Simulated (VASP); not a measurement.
Level of theory: HSE06 screened hybrid, VASP's PBE PAW potentials (set 64) (plane waves; VASP).

VASP input:

File POSCAR:
```
Si
1
    0.0000000000     2.7515180000     2.7515180000
    2.7515180000     0.0000000000     2.7515180000
    2.7515180000     2.7515180000     0.0000000000
Si
2
Direct
  0.2500000000   0.2500000000   0.2500000000
  0.0000000000   0.0000000000   0.0000000000
```

**INCAR**
```
SYSTEM  =  Si
PREC  =  Accurate; ENCUT  =  300; LREAL  =  F
LASPH  =  T; ISYM  =  3
EDIFF  =  1E-6; NELM  =  100; ALGO  =  Normal
ISMEAR  =  0; SIGMA  =  0.01
GGA  =  PE; LHFCALC  =  T; AEXX  =  0.25
HFSCREEN  =  0.2; PRECFOCK  =  Fast
ISIF  =  2
LWAVE  =  F; LCHARG  =  F
```

KPOINTS:
```
Automatic mesh
0
Gamma
5 5 5
0.5 0.5 0.5
```

POTCAR, in this order: Si (PBE.64 set). Program: vasp_std.

The run wrote:

OSZICAR:
```
       N       E                     dE             d eps       ncg     rms          rms(c)
DAV:   1    -0.254661082244E+03   -0.25466E+03   -0.23761E+03   304   0.490E+02
DAV:   2    -0.267244026513E+03   -0.12583E+02   -0.11820E+02   464   0.660E+01
DAV:   3    -0.267418665709E+03   -0.17464E+00   -0.17464E+00   392   0.957E+00
DAV:   4    -0.267419274694E+03   -0.60899E-03   -0.60919E-03   472   0.600E-01
DAV:   5    -0.128988097096E+02    0.25452E+03   -0.21166E+00   336   0.951E+00    0.737E+00
DAV:   6    -0.126680023471E+02    0.23081E+00   -0.17006E-01   448   0.237E+00    0.490E+00
DAV:   7    -0.125920756945E+02    0.75927E-01   -0.74996E-02   408   0.152E+00    0.293E+00
DAV:   8    -0.125719614681E+02    0.20114E-01   -0.26022E-02   408   0.915E-01    0.167E+00
DAV:   9    -0.125668722948E+02    0.50892E-02   -0.71994E-03   384   0.503E-01    0.940E-01
DAV:  10    -0.125656201022E+02    0.12522E-02   -0.18943E-03   424   0.274E-01    0.518E-01
DAV:  11    -0.125653473690E+02    0.27273E-03   -0.50827E-04   408   0.147E-01    0.283E-01
DAV:  12    -0.125653117571E+02    0.35612E-04   -0.14714E-04   424   0.816E-02    0.151E-01
DAV:  13    -0.125653263520E+02   -0.14595E-04   -0.47474E-05   416   0.489E-02    0.819E-02
DAV:  14    -0.125653425021E+02   -0.16150E-04   -0.17810E-05   392   0.313E-02    0.439E-02
DAV:  15    -0.125653534877E+02   -0.10986E-04   -0.72138E-06   432   0.203E-02    0.238E-02
DAV:  16    -0.125653598112E+02   -0.63235E-05   -0.30436E-06   408   0.135E-02    0.136E-02
DAV:  17    -0.125653631847E+02   -0.33735E-05   -0.13548E-06   384   0.904E-03    0.810E-03
DAV:  18    -0.125653649012E+02   -0.17165E-05   -0.61305E-07   336   0.613E-03    0.512E-03
DAV:  19    -0.125653657553E+02   -0.85408E-06   -0.28325E-07   216   0.423E-03
   1 F= -.12565366E+02 E0= -.12565366E+02  d E =-.700246E-52
```

OUTCAR:
```
------------------------ aborting loop because EDIFF is reached ----------------------------------------
  FORCE on cell =-STRESS in cart. coord.  units (eV):
  Direction    XX          YY          ZZ          XY          YZ          ZX
  --------------------------------------------------------------------------------------
  Total       -0.9282184     -0.9282184     -0.9282184      0.0000000      0.0000000      0.0000000
  in kB      -35.6955171    -35.6955171    -35.6955171      0.0000000      0.0000000      0.0000000
  external PRESSURE =     -35.6955171 kB  Pullay stress =       0.0000000 kB
  volume of cell :       41.66
      direct lattice vectors                 reciprocal lattice vectors
     0.000000000  2.751518000  2.751518000    -0.181717874  0.181717874  0.181717874
     2.751518000  0.000000000  2.751518000     0.181717874 -0.181717874  0.181717874
     2.751518000  2.751518000  0.000000000     0.181717874  0.181717874 -0.181717874
 POSITION                                       TOTAL-FORCE (eV/Angst)
 -----------------------------------------------------------------------------------
      1.37576      1.37576      1.37576         0.000000      0.000000      0.000000
      0.00000      0.00000      0.00000        -0.000000     -0.000000     -0.000000
 -----------------------------------------------------------------------------------
    total drift:                                0.000000      0.000000      0.000000
  FREE ENERGIE OF THE ION-ELECTRON SYSTEM (eV)
  ---------------------------------------------------
  free  energy   TOTEN  =       -12.5653657553 eV

  energy  without entropy=      -12.5653657553  energy(sigma->0) =      -12.56536576

  exchange ACFDT corr.  =         0.00000000  see jH, gK, PRB 81, 115126
```
(Selected blocks of OUTCAR.)

The structure is diamond-type silicon from a computed database's entry, with its cell rescaled. The cell is stretched, hence the negative pressure. The cell was not relaxed at this level.
